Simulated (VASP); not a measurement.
VASP runs on PtS2 (space group P-3m1) share one base input (PBE GGA, plane waves, VASP's PBE PAW potentials (set 64)) and change the settings named in each case.

**INCAR**
```
LREAL=.FALSE.   # projection in real space or not
PREC=Accurate
ENCUT=300   # plane-wave cut-off (eV)
LCHARG=.FALSE.
EDIFF=1E-6   # SCF stop (eV)
ALGO=Normal   # blocked Davidson
LWAVE=.FALSE.
GGA=PE   # PBE
LASPH=.TRUE.   # aspherical one-centre terms
NELM=100   # most electronic steps
ISIF=2
ISMEAR=-1   # Fermi-Dirac
SYSTEM=PtS2
SIGMA=0.05
LMAXMIX=6   # l cut-off of mixed one-centre charges
```

POSCAR:
```
PtS2
1
    3.5047360000     0.0000000000     0.0000000000
   -1.7523680000     3.0351900000     0.0000000000
    0.0000000000     0.0000000000     5.5276660000
Pt S
1 2
Direct
  0.0000000000   0.0000000000   0.0000000000
  0.6666670000   0.3333330000   0.7796600000
  0.3333330000   0.6666670000   0.2203400000
```

File KPOINTS:
```
Automatic mesh
0
Gamma
6 6 3
0 0 0
```

POTCAR, in this order: Pt S (PBE.64 set). Program: vasp_std.

| change | E(σ→0) (eV/atom) | pressure (GPa) | largest force (eV/Å) |
|---|---|---|---|
| base run | -5.1258 | 6.70 | 0.560 |
| GGA removed, POTCAR Pt S (LDA.64 set) | -6.0360 | -0.14 | 0.087 |
| GGA_COMPAT = .FALSE., LNONCOLLINEAR = .TRUE., LSORBIT = .TRUE., MAGMOM = 0.0 0.0 0.0 0.0 0.0 0.0 0.0 0.0 0.0, program vasp_ncl | -5.2542 | 6.86 | 0.596 |
| KPOINTS 1×1×1 Γ-centred mesh | -3.3478 | 9.85 | 0.393 |
 Energies of different potentials or functionals have different zeros. At this cut-off the stress carries a Pulay error, which pulls relaxed volumes low.

The structure comes from a computed database's PtS2 entry; how it stands against other phases isn't given here. The cell was not relaxed at this level, forces remain on its atoms, and it may have been scaled.
